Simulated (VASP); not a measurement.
Consider the following.

```xyz
6
Lattice="4.8731 0.0000 0.0000 0.0000 4.8731 0.0000 0.0000 0.0000 3.3104" Properties=species:S:1:pos:R:3 pbc="T T T"
Mn     2.4365     2.4365     1.6552
Mn     0.0000     0.0000     0.0000
F      3.3876     3.3876     0.0000
F      1.4855     1.4855     0.0000
F      3.9220     0.9511     1.6552
F      0.9511     3.9220     1.6552
```

Level of theory: PBE GGA, VASP's PBE PAW potentials (set 64) (plane waves; VASP). Settings: 400 eV cut-off, 4×4×5 Γ-centred mesh, Fermi-Dirac smearing of 0.020 eV, potentials Mn_pv F.

At this cut-off the stress carries a Pulay error, which pulls relaxed volumes low. Energy and stress use the plane-wave basis of the starting cell. The run has a ferromagnetic start, whereas real MnF2 orders antiferromagnetically. Other spin orders were not tried in this run.

### Question
The ions, cell shape and volume are relaxed. What does this cell relax into?

### Answer

```xyz
6
Lattice="4.7974 0.0000 0.0000 0.0000 4.7974 0.0000 0.0000 0.0000 3.2865" Properties=species:S:1:pos:R:3 pbc="T T T"
Mn     2.3987     2.3987     1.6432
Mn     0.0000     4.7974     0.0000
F      3.3388     3.3388     0.0000
F      1.4586     1.4586     0.0000
F      3.8573     0.9401     1.6432
F      0.9401     3.8573     1.6432
```
Space group P4_2/mnm (136), at a tolerance of 0.03 Å. The cell ends with 10.00 μB, on the sites 4.58 4.58 0.10 0.10 0.10 0.10 μB.

### Question
How do energy and volume change from the first to the last step?

### Answer
The energy (σ→0) changes by -9.5 meV/atom and the volume by -3.8 %, in 6 ionic steps. Both changes include the Pulay error of the fixed 400 eV basis, so the contraction is not a converged PBE result.

The structure comes from a computed database's MnF2 entry (P4_2/mnm); how it stands against other phases isn't given here. This run relaxes it. Symmetry was kept, so distortions that lower it aren't found. The run is one of a series of settings (EDIFFG = -0.01, IBRION = 2, ISIF = 3, NSW = 50 against the base run), some of them coarse on purpose.
